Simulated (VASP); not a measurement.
# HfTe2 in VASP: further runs

The runs below take HfTe2 through single point, with PBE+D3(BJ).

All numbers are computed with VASP 6.6.1; they aren't measurements. Logs are shortened: lines on timing, memory, paths and dates and some standing lists are left out, and cuts for length are marked.

### 1 The cell of the first run

The cell holds a slab with vacuum, 6 atoms: a = 3.866 Å, b = 3.866 Å, c = 24.918 Å, α = 90.00°, β = 90.00°, γ = 120.00°.

### 2 Single point, PBE+D3(BJ) (layers slid over each other)

File INCAR:

```
ALGO = Normal
DIPOL = 0.5 0.5 0.399
EDIFF = 1E-6
ENCUT = 400
GGA = PE
GGA_COMPAT = False
IDIPOL = 3
ISIF = 2
ISMEAR = 0
IVDW = 12
LASPH = True
LCHARG = False
LDIPOL = True
LREAL = False
LWAVE = False
NBANDS = 31
NELM = 120
NELMDL = -8
PREC = Accurate
SIGMA = 0.05
```

File KPOINTS:

```
k-points
0
Gamma
  9 9 1
```

File POSCAR:

```
HfTe2
1.0
    3.8655175352      0.0000000000      0.0000000000
   -1.9327587676      3.3476363843      0.0000000000
    0.0000000000      0.0000000000     24.9182515698
Hf Te
2 4
Direct
    0.0000000000      0.0000000000      0.2550164033
    0.6666666667      1.5000000000      0.5435248392
    0.3333333333      0.6666666667      0.3294422870
    0.3333333333      0.6666666667      0.1805905197
    0.3333333333      0.8333333333      0.6179507229
    0.3333333333      0.8333333333      0.4690989555
```

Potentials or basis: VASP PAW PBE potentials, release 64 (Hf_pv, Te).

On the command line:

```console
> cat potpaw_PBE.64/Hf_pv/POTCAR potpaw_PBE.64/Te/POTCAR > POTCAR
> mpirun -np 1 vasp_std > vasp.out
```

OUTCAR:

```text
EDIFF = 1E-6
   ENCUT = 400
   GGA = PE
   ISIF = 2
   ISMEAR = 0
   IVDW = 12
   LASPH = True
   LREAL = False
   NELM = 120
   NELMDL = -8
   PREC = Accurate
 IVDW          = 12

 ion  position               nearest neighbor table
   1  0.000  0.000  0.255-   4 2.90   4 2.90   4 2.90   3 2.90   3 2.90   3 2.90
   2  0.667  0.500  0.544-   5 2.90   6 2.90   5 2.90   6 2.90   5 2.90   6 2.90
   3  0.333  0.667  0.329-   1 2.90   1 2.90   1 2.90   6 3.54
   4  0.333  0.667  0.181-   1 2.90   1 2.90   1 2.90
   5  0.333  0.833  0.618-   2 2.90   2 2.90   2 2.90
   6  0.333  0.833  0.469-   2 2.90   2 2.90   2 2.90   3 3.54

  LATTYP: Found a hexagonal cell.
 ALAT       =     3.8655175352
 C/A-ratio  =     6.4462911739

  Lattice vectors:

 A1 = (   3.8655175352,   0.0000000000,   0.0000000000)
 A2 = (  -1.9327587676,   3.3476363843,   0.0000000000)
 A3 = (   0.0000000000,   0.0000000000,  24.9182515698)

Analysis of symmetry for initial positions (statically):
=====================================================================
 Subroutine PRICEL returns:
 Original cell was already a primitive cell.

 Routine SETGRP: Setting up the symmetry group for a
 hexagonal supercell.

 Subroutine GETGRP returns: Found  2 space group operations
 (whereof  1 operations were pure point group operations)
 out of a pool of 24 trial point group operations.

The static configuration has the point symmetry C_1 .
 The point group associated with its full space group is S_2 .

Analysis of symmetry for dynamics (positions and initial velocities):
=====================================================================
 Subroutine PRICEL returns:
 Original cell was already a primitive cell.

 Routine SETGRP: Setting up the symmetry group for a
 hexagonal supercell.

 Subroutine GETGRP returns: Found  2 space group operations
 (whereof  1 operations were pure point group operations)
 out of a pool of 24 trial point group operations.

The dynamic configuration has the point symmetry C_1 .
 The point group associated with its full space group is S_2 .

 Subroutine INISYM returns: Found  2 space group operations
 (whereof  1 operations are pure point group operations),
 and found     1 'primitive' translations

----------------------------------------------------------------------------------------

                                     Primitive cell

  volume of cell :     322.4508

  direct lattice vectors                    reciprocal lattice vectors
     3.865517535  0.000000000  0.000000000     0.258697572  0.149359113  0.000000000
    -1.932758768  3.347636384  0.000000000     0.000000000  0.298718225  0.000000000
     0.000000000  0.000000000 24.918251570     0.000000000  0.000000000  0.040131227

  length of vectors
     3.865517535  3.865517535 24.918251570     0.298718225  0.298718225  0.040131227

  position of ions in fractional coordinates (direct lattice)
     0.000000000  0.000000000  0.255016403
     0.666666667  0.500000000  0.543524839
     0.333333333  0.666666667  0.329442287
     0.333333333  0.666666667  0.180590520
     0.333333333  0.833333333  0.617950723
     0.333333333  0.833333333  0.469098956

  ion indices of the primitive-cell ions
   primitive index   ion index
                 1           1
                 2           2
                 3           3
                 4           4
                 5           5
                 6           6

----------------------------------------------------------------------------------------

 KPOINTS: k-points

Automatic generation of k-mesh.
 Grid dimensions read from file:
 generate k-points for:    9    9    1

 Generating k-lattice:

  Cartesian coordinates                     Fractional coordinates (reciprocal lattice)
     0.028744175  0.016595457  0.000000000     0.111111111  0.000000000  0.000000000
     0.000000000  0.033190914  0.000000000     0.000000000  0.111111111  0.000000000
     0.000000000  0.000000000  0.040131227     0.000000000  0.000000000  1.000000000

  Length of vectors
     0.033190914  0.033190914  0.040131227

  Shift w.r.t. Gamma in fractional coordinates (k-lattice)
     0.000000000  0.000000000  0.000000000

 Subroutine IBZKPT returns following result:
 ===========================================

 Found     41 irreducible k-points:

 Following reciprocal coordinates:
            Coordinates               Weight
  0.000000  0.000000  0.000000      1.000000
  0.111111  0.000000  0.000000      2.000000
  0.000000  0.111111  0.000000      2.000000
 -0.111111  0.111111  0.000000      2.000000
  0.222222  0.000000  0.000000      2.000000
  0.000000  0.222222  0.000000      2.000000
[... 16 lines left out ...]
  0.333333  0.111111  0.000000      2.000000
 -0.111111  0.444444  0.000000      2.000000
 [... further k-points ...]
   k-points           NKPTS =     41   k-points in BZ     NKDIM =     41   number of bands    NBANDS=     31
   number of dos      NEDOS =    301   number of ions     NIONS =      6
   total plane-waves  NPLWV = 131712
   dimension x,y,z NGX =    28 NGY =   28 NGZ =  168
   dimension x,y,z NGXF=    56 NGYF=   56 NGZF=  336
   ions per type =               2   4
   NGX,Y,Z   is equivalent  to a cutoff of  12.04, 12.04, 11.21 a.u.
   NGXF,Y,Z  is equivalent  to a cutoff of  24.08, 24.08, 22.42 a.u.
 SYSTEM =  unknown system
   PREC   = accura    normal or accurate (medium, high low for compatibility)
   ISTART =      0    job   : 0-new  1-cont  2-samecut
   ICHARG =      2    charge: 1-file 2-atom 10-const
   ISPIN  =      1    spin polarized calculation?
   LNONCOLLINEAR =      F non collinear calculations
   LSORBIT =      F    spin-orbit coupling
   LASPH  =      T    aspherical Exc in radial PAW
   ENCUT  =  400.0 eV  29.40 Ry    5.42 a.u.   6.30  6.30 40.64*2*pi/ulx,y,z
   NELM   =    120;   NELMIN=  2; NELMDL= -8     # of ELM steps
   EDIFF  = 0.1E-05   stopping-criterion for ELM
   LREAL  =      F    real-space projection
   EDIFFG = 0.1E-04   stopping-criterion for IOM
   NSW    =      0    number of steps for IOM
   IBRION =     -1    ionic relax: 0-MD 1-quasi-New 2-CG
   NFREE  =      0    steps in history (QN), initial steepest desc. (CG)
   ISIF   =      2    stress and relaxation
   ISYM   =      2    0-nonsym 1-usesym 2-fastsym
   POTIM  = 0.5000    time-step for ionic-motion
   TEBEG  =    0.0;   TEEND  =   0.0 temperature during run
   PSTRESS=    0.0 pullay stress
   NELECT =      44.0000    total number of electrons
   NUPDOWN=      -1.0000    fix difference up-down
   EMIN   =  10.00;   EMAX   =-10.00  energy-range for DOS
   EFERMI =   0.00;   METHOD = LEGACY
   ISMEAR =     0;   SIGMA  =   0.05  broadening in eV -4-tet -1-fermi 0-gaus
   EFERMI_NEDOS =   21; number of points for ismear=-14 and -15
   IALGO  =     38    algorithm
   IMIX   =      4    mixing-type and parameters
     AMIX     =   0.40;   BMIX     =  1.00
     AMIX_MAG =   1.60;   BMIX_MAG =  1.00
  volume/ion in A,a.u.               =      53.74       362.67
  Fermi-wavevector in a.u.,A,eV,Ry     =   0.842826  1.592710  9.664974  0.710356
  Thomas-Fermi vector in A             =   1.957595
   LORBIT       =      0    0 simple, 1 ext, 2 COOP (PROOUT), +10 PAW based schemes
   GGA     = PE    functional components
   LHFCALC =     F    Hartree Fock is set to
   AEXX    =    0.0000 exact exchange contribution
   IVDW    =    12    specifies the selected vdW correction
   LEPSILON=     F    determine dielectric tensor
   LRPA    =     F    only Hartree local field effects (RPA)
 non-spin polarized calculation
 Gauss-broadening in eV      SIGMA  =   0.05
  energy-cutoff  :      400.00
  volume of cell :      322.45
 maximum number of plane-waves:      5877
 NGX is ok and might be reduce to    28
   NGX = 13   NGY = 13   NGZ = 81

 dipolmoment           0.000000      0.000000     -0.000002 electrons x Angstroem

 number of electron      44.0000001 magnetization

 dipolmoment           0.000000      0.000000      0.000000 electrons x Angstroem

 Free energy of the ion-electron system (eV)
  ---------------------------------------------------
  ext. energy  EPLUGINS =         0.00000000
  ---------------------------------------------------
  free energy    TOTEN  =       -36.43542376 eV

  energy without entropy =      -36.43510293  energy(sigma->0) =      -36.43526334

 E-fermi :   0.5628     XC(G=0):  -5.8035

 val. band max:        0.4993219986   @ k =  -0.2222   0.1111   0.0000
 cond. band min:       0.6314122997   @ k =  -0.4444   0.4444   0.0000
 fundamental gap:      0.1320903011
 Fermi energy:         0.5628389006

 k-point     1 :       0.0000    0.0000    0.0000
  band No.  band energies     occupation
      1     -30.5499      2.00000
      2     -30.5498      2.00000
      3     -30.5372      2.00000
      4     -30.5372      2.00000
      5     -30.4587      2.00000
      6     -30.4587      2.00000
[... 23 lines left out ...]
     30       3.9093      0.00000
     31       3.9575      0.00000

 k-point     2 :       0.1111    0.0000    0.0000
  band No.  band energies     occupation
      1     -30.5574      2.00000
      2     -30.5574      2.00000
      3     -30.5422      2.00000
      4     -30.5422      2.00000
      5     -30.4566      2.00000
      6     -30.4565      2.00000
[... 23 lines left out ...]
     30       3.8857      0.00000
     31       4.0302      0.00000

 k-point     3 :       0.0000    0.1111    0.0000
  band No.  band energies     occupation
      1     -30.5532      2.00000
      2     -30.5532      2.00000
      3     -30.5464      2.00000
      4     -30.5464      2.00000
      5     -30.4566      2.00000
      6     -30.4566      2.00000
[... 23 lines left out ...]
     30       3.8545      0.00000
     31       4.0238      0.00000

 k-point     4 :      -0.1111    0.1111    0.0000
  band No.  band energies     occupation
      1     -30.5597      2.00000
      2     -30.5597      2.00000
      3     -30.5400      2.00000
      4     -30.5399      2.00000
      5     -30.4566      2.00000
      6     -30.4566      2.00000
[... 23 lines left out ...]
     30       3.8769      0.00000
     31       4.0117      0.00000

 k-point     5 :       0.2222    0.0000    0.0000
  band No.  band energies     occupation
      1     -30.5811      2.00000
      2     -30.5811      2.00000
      3     -30.5503      2.00000
      4     -30.5503      2.00000
      5     -30.4510      2.00000
      6     -30.4510      2.00000
[... 23 lines left out ...]
     30       4.0133      0.00000
     31       4.5309      0.00000
[... 542 lines left out ...]
     30       4.1218      0.00000
     31       4.9648      0.00000

 k-point    22 :       0.3333   -0.1111    0.0000
  band No.  band energies     occupation
      1     -30.6003      2.00000
      2     -30.6003      2.00000
      3     -30.5553      2.00000
      4     -30.5553      2.00000
      5     -30.4468      2.00000
      6     -30.4468      2.00000
[... 23 lines left out ...]
     30       4.1221      0.00000
     31       4.9016      0.00000

 k-point    23 :       0.3333    0.1111    0.0000
  band No.  band energies     occupation
      1     -30.6175      2.00000
      2     -30.6175      2.00000
      3     -30.5676      2.00000
      4     -30.5676      2.00000
      5     -30.4416      2.00000
      6     -30.4416      2.00000
[... 23 lines left out ...]
     30       4.4640      0.00000
     31       4.7407      0.00000

 k-point    24 :      -0.1111    0.4444    0.0000
  band No.  band energies     occupation
      1     -30.6138      2.00000
      2     -30.6138      2.00000
      3     -30.5713      2.00000
      4     -30.5713      2.00000
      5     -30.4417      2.00000
      6     -30.4416      2.00000
[... 23 lines left out ...]
     30       4.3679      0.00000
     31       4.7665      0.00000

 [... further k-points ...]

------------------------ aborting loop because EDIFF is reached ----------------------------------------

 vacuum level on the upper side and lower side of the slab       (xc-potential included)        -0.155        -0.155

 Edisp (eV)   -2.15739

 E8    (eV) :    -1.0635

  FORCE on cell =-STRESS in cart. coord.  units (eV):
  Direction    XX          YY          ZZ          XY          YZ          ZX
  --------------------------------------------------------------------------------------
  -------------------------------------------------------------------------------------
  Total      -0.61383    -0.58282     0.34610    -0.02840     0.20898    -0.09746
  in kB      -3.04998    -2.89590     1.71968    -0.14109     1.03838    -0.48427
  external pressure =       -1.41 kB  Pullay stress =        0.00 kB

 VOLUME and BASIS-vectors are now :
 -----------------------------------------------------------------------------
  energy-cutoff  :      400.00
  volume of cell :      322.45
      direct lattice vectors                 reciprocal lattice vectors
     3.865517535  0.000000000  0.000000000     0.258697572  0.149359113  0.000000000
    -1.932758768  3.347636384  0.000000000     0.000000000  0.298718225  0.000000000
     0.000000000  0.000000000 24.918251570     0.000000000  0.000000000  0.040131227

 POSITION                                       TOTAL-FORCE (eV/Angst)
 -----------------------------------------------------------------------------------
      0.00000      0.00000      6.35456         0.008128     -0.022579      0.098158
      1.61063      1.67382     13.54369        -0.008128      0.022579     -0.098158
     -0.00000      2.23176      8.20913         0.055767     -0.106628     -0.275617
     -0.00000      2.23176      4.50000        -0.014097      0.029498     -0.014922
     -0.32213      2.78970     15.39825         0.014097     -0.029498      0.014922
     -0.32213      2.78970     11.68913        -0.055767      0.106628      0.275617
 -----------------------------------------------------------------------------------
    total drift:                               -0.000012     -0.000001      0.000014

  FREE ENERGIE OF THE ION-ELECTRON SYSTEM (eV)
  ---------------------------------------------------
  free  energy   TOTEN  =       -38.5928175803 eV

  energy  without entropy=      -38.5924967450  energy(sigma->0) =      -38.59265716

 vacuum level on the upper side and lower side of the slab         5.708         5.708
```

It took 12 min on 1 thread of Oxide Virtual Turin-like, shared host; peak memory 0.47 GiB.

Results:

```yaml
Free_energy: -38.5928 eV
Largest_force: 0.301 eV/Å
Band_gap_on_the_k_mesh: 0.13 eV (least direct gap 0.49 eV)
Dispersion_energy_per_atom: -0.360 eV
```

Forces in eV/Å, atoms in the order of the input:
```
Hf   0.008 -0.023  0.098
Hf  -0.008  0.023 -0.098
Te   0.056 -0.107 -0.276
Te  -0.014  0.029 -0.015
Te   0.014 -0.029  0.015
Te  -0.056  0.107  0.276
```

Levels at points of the mesh, in eV from the valence-band top:
```tsv
k point	band 19	band 20	band 21	band 22	band 23	band 24	band 25	band 26
(0.00, 0.00, 0.00)	-0.12	-0.10	-0.07	-0.06	1.14	1.67	3.17	3.21
```

Caveat: the cell differs from its parent crystal (layers slid over each other); semilocal functionals underestimate gaps, and a narrow one can read as zero; spin-orbit coupling is left out, which moves the levels of the heavy elements.

### 3 Single point, PBE+D3(BJ) (layers slid over each other)

File INCAR:

```
PREC     = Accurate       # precision mode
ENCUT    = 400            # plane-wave cutoff, eV
EDIFF    = 1E-6           # SCF threshold, eV
ISMEAR   = 0              # smearing method
SIGMA    = 0.05           # smearing width, eV
LREAL    = F              # projectors in reciprocal space
LASPH    = T              # aspherical terms in the spheres
NELM     = 120            # most SCF steps
ALGO     = Normal         # electronic algorithm
ISIF     = 2              # what is computed and relaxed
LWAVE    = F              # write WAVECAR
LCHARG   = F              # write CHGCAR
LDIPOL   = T            
IDIPOL   = 3            
DIPOL    = 0.5 0.5 0.399
GGA      = PE             # functional
IVDW     = 12             # dispersion correction
NBANDS   = 31             # bands
GGA_COMPAT= F            
NELMDL   = -8
```

File KPOINTS:

```
Automatic mesh
0
Gamma
  9 9 1
```

File POSCAR:

```
HfTe2
1.0
    3.8655175352      0.0000000000      0.0000000000
   -1.9327587676      3.3476363843      0.0000000000
    0.0000000000      0.0000000000     24.9182515698
Hf Te
2 4
Direct
    0.0000000000      0.0000000000      0.2550164033
    0.8333333333      2.0000000000      0.5435248392
    0.3333333333      0.6666666667      0.3294422870
    0.3333333333      0.6666666667      0.1805905197
    0.5000000000      1.3333333333      0.6179507229
    0.5000000000      1.3333333333      0.4690989555
```

Potentials or basis: VASP PAW PBE potentials, release 64 (Hf_pv, Te).

On the command line:

```console
> cat potpaw_PBE.64/Hf_pv/POTCAR potpaw_PBE.64/Te/POTCAR > POTCAR
> mpirun -np 1 vasp_std > vasp.out
```

Wall time 15 min (1 thread of Oxide Virtual Turin-like, shared host); peak memory 0.47 GiB.

Results (log left out):

| Item | Value |
| --- | --- |
| Free energy | -38.7080 eV |
| Largest force | 0.092 eV/Å |
| Band gap on the k mesh | 0.19 eV (least direct gap 0.57 eV) |
| Dispersion energy per atom | -0.360 eV |

Forces on the atoms (eV/Å):
```
Hf  -0.018  0.005  0.090
Hf   0.018 -0.005 -0.090
Te  -0.055  0.026  0.006
Te   0.018 -0.007  0.014
Te  -0.018  0.007 -0.014
Te   0.055 -0.026 -0.006
```

Levels at points of the mesh, in eV from the valence-band top:
| k point | band 20 | band 21 | band 22 | band 23 | band 24 | band 25 |
| --- | --- | --- | --- | --- | --- | --- |
| (0.00, 0.00, 0.00) | -0.04 | -0.02 | 0.00 | 1.22 | 1.66 | 3.24 |

Caveat: the cell differs from its parent crystal (layers slid over each other); semilocal functionals underestimate gaps, and a narrow one can read as zero; spin-orbit coupling is left out, which moves the levels of the heavy elements.
